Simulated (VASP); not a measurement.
OSZICAR of a VASP run on Be2C (antifluorite):

**OSZICAR**
```
       N       E                     dE             d eps       ncg     rms          rms(c)
DAV:   1     0.312448679557E+01    0.31245E+01   -0.40466E+03   752   0.904E+02
DAV:   2    -0.183047360183E+02   -0.21429E+02   -0.21133E+02  1224   0.125E+02
DAV:   3    -0.186291219721E+02   -0.32439E+00   -0.32439E+00   896   0.159E+01
DAV:   4    -0.186305541531E+02   -0.14322E-02   -0.14322E-02  1216   0.108E+00
DAV:   5    -0.186305549695E+02   -0.81640E-06   -0.81640E-06   904   0.158E-02    0.551E+00
DAV:   6    -0.175327533618E+02    0.10978E+01   -0.45123E+00   784   0.120E+01    0.214E+00
DAV:   7    -0.174812889193E+02    0.51464E-01   -0.16579E-01  1080   0.328E+00    0.126E+00
DAV:   8    -0.174721777247E+02    0.91112E-02   -0.11154E-02   752   0.155E+00    0.156E-01
DAV:   9    -0.174721954542E+02   -0.17730E-04   -0.68484E-05  1224   0.791E-02    0.122E-01
DAV:  10    -0.174722298972E+02   -0.34443E-04   -0.20258E-04   888   0.114E-01    0.159E-02
DAV:  11    -0.174722229484E+02    0.69488E-05   -0.50685E-05   888   0.407E-02    0.237E-03
DAV:  12    -0.174722228480E+02    0.10039E-06   -0.81050E-07   928   0.101E-02    0.114E-03
DAV:  13    -0.174722228238E+02    0.24165E-07   -0.11688E-08   584   0.115E-03
   1 F= -.17472223E+02 E0= -.17472223E+02  d E =0.000000E+00
```

### Question
Which electronic solver shows in the log?

### Answer
It is blocked Davidson (ALGO = Normal, or the opening steps of other solvers). The INCAR had ALGO = Normal.

### Question
Can the final energy be trusted as converged?

### Answer
The run converged. It stopped with EDIFF = 1E-7, NELM = 100 (PW91 GGA, plane waves, VASP's PBE PAW potentials (set 64)).

The compound is Be2C in the antifluorite structure. It was relaxed first.
